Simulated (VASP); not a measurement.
Output of a VASP run:

File OSZICAR:
```
       N       E                     dE             d eps       ncg     rms          rms(c)
DAV:   1     0.869294404813E+03    0.86929E+03   -0.49894E+04   876   0.998E+02
DAV:   2     0.299289694824E+02   -0.83937E+03   -0.82483E+03  1050   0.263E+02
DAV:   3    -0.334863041062E+02   -0.63415E+02   -0.63004E+02   916   0.740E+01
DAV:   4    -0.350946481752E+02   -0.16083E+01   -0.16058E+01  1040   0.117E+01
DAV:   5    -0.351235256492E+02   -0.28877E-01   -0.28874E-01   962   0.167E+00    0.165E+01
DAV:   6    -0.332346636125E+02    0.18889E+01   -0.41826E+00   896   0.988E+00    0.140E+01
DAV:   7    -0.331944194701E+02    0.40244E-01   -0.32868E+00   884   0.542E+00    0.201E+00
DAV:   8    -0.330699267498E+02    0.12449E+00   -0.69145E-01   908   0.386E+00    0.228E+00
DAV:   9    -0.330690555010E+02    0.87125E-03   -0.48678E-02   936   0.715E-01    0.777E-01
DAV:  10    -0.330685994569E+02    0.45604E-03   -0.45688E-03   946   0.170E-01    0.192E-01
DAV:  11    -0.330685836438E+02    0.15813E-04   -0.45023E-04  1040   0.668E-02    0.505E-02
DAV:  12    -0.330686245510E+02   -0.40907E-04   -0.48801E-05   938   0.296E-02    0.473E-02
DAV:  13    -0.330686307715E+02   -0.62205E-05   -0.84228E-06   856   0.109E-02    0.258E-02
DAV:  14    -0.330686306013E+02    0.17024E-06   -0.54539E-07   502   0.239E-03
   1 F= -.33068631E+02 E0= -.33068631E+02  d E =-.883840E-10
```

### OUTCAR
```
------------------------ aborting loop because EDIFF is reached ----------------------------------------
  FORCE on cell =-STRESS in cart. coord.  units (eV):
  Direction    XX          YY          ZZ          XY          YZ          ZX
  --------------------------------------------------------------------------------------
  Total        6.4653277      6.4653286      5.5829074     -0.0000000     -0.0000000      0.0000000
  in kB       15.3092865     15.3092886     13.2197985     -0.0000000     -0.0000000      0.0000000
  external PRESSURE =      14.6127912 kB  Pullay stress =       0.0000000 kB
  volume of cell :      676.62
      direct lattice vectors                 reciprocal lattice vectors
     4.259272000  0.000000000  0.000000000     0.234781906  0.135551388  0.000000000
    -2.129636000  3.688638000  0.000000000     0.000000000  0.271102776  0.000000000
     0.000000000  0.000000000 43.067014000     0.000000000  0.000000000  0.023219627
  FREE ENERGIE OF THE ION-ELECTRON SYSTEM (eV)
  ---------------------------------------------------
  free  energy   TOTEN  =       -33.0686306013 eV

  energy  without entropy=      -33.0686306012  energy(sigma->0) =      -33.06863060
```
(Selected blocks of OUTCAR.)

POSCAR:
```
CdI2
1
    4.2592720000     0.0000000000     0.0000000000
   -2.1296360000     3.6886380000     0.0000000000
    0.0000000000     0.0000000000    43.0670140000
Cd I
6 12
Direct
  0.3333330000   0.6666670000   0.2500000000
  0.6666670000   0.3333330000   0.7500000000
  0.0000000000   0.0000000000   0.4167000000
  0.0000000000   0.0000000000   0.5833000000
  0.0000000000   0.0000000000   0.0834000000
  0.0000000000   0.0000000000   0.9166000000
  0.6666670000   0.3333330000   0.3771000000
  0.3333330000   0.6666670000   0.6229000000
  0.3333330000   0.6666670000   0.1231000000
  0.6666670000   0.3333330000   0.8769000000
  0.3333330000   0.6666670000   0.9564000000
  0.6666670000   0.3333330000   0.0436000000
  0.6666670000   0.3333330000   0.5437000000
  0.3333330000   0.6666670000   0.4563000000
  0.3333330000   0.6666670000   0.7897000000
  0.6666670000   0.3333330000   0.2103000000
  0.0000000000   0.0000000000   0.7104000000
  0.0000000000   0.0000000000   0.2896000000
```

Task: Write an INCAR and KPOINTS that could have produced this output.

Result: One answer among several that fit: the input of the run itself, PBE GGA, plane waves, VASP's PBE PAW potentials (set 64).

**KPOINTS**
```
Automatic mesh
0
Gamma
5 5 1
0 0 0
```

INCAR:
```
SYSTEM = CdI2
PREC = Accurate
ENCUT = 300
EDIFF = 1E-6
NELM = 100
ALGO = Normal
LREAL = Auto
LASPH = .TRUE.
ISMEAR = -1
SIGMA = 0.05
GGA = PE
LMAXMIX = 4
LWAVE = .FALSE.
LCHARG = .FALSE.
ISIF = 2
NBANDS = 86
```

POTCAR, in this order: Cd I (PBE.64 set). Program: vasp_std.

At this cut-off the stress carries a Pulay error, which pulls relaxed volumes low.

The structure comes from a computed database's CdI2 entry; how it stands against other phases isn't given here. The cell was not relaxed at this level. The run is one of a series of settings (NBANDS = 86 against the base run), some of them coarse on purpose.
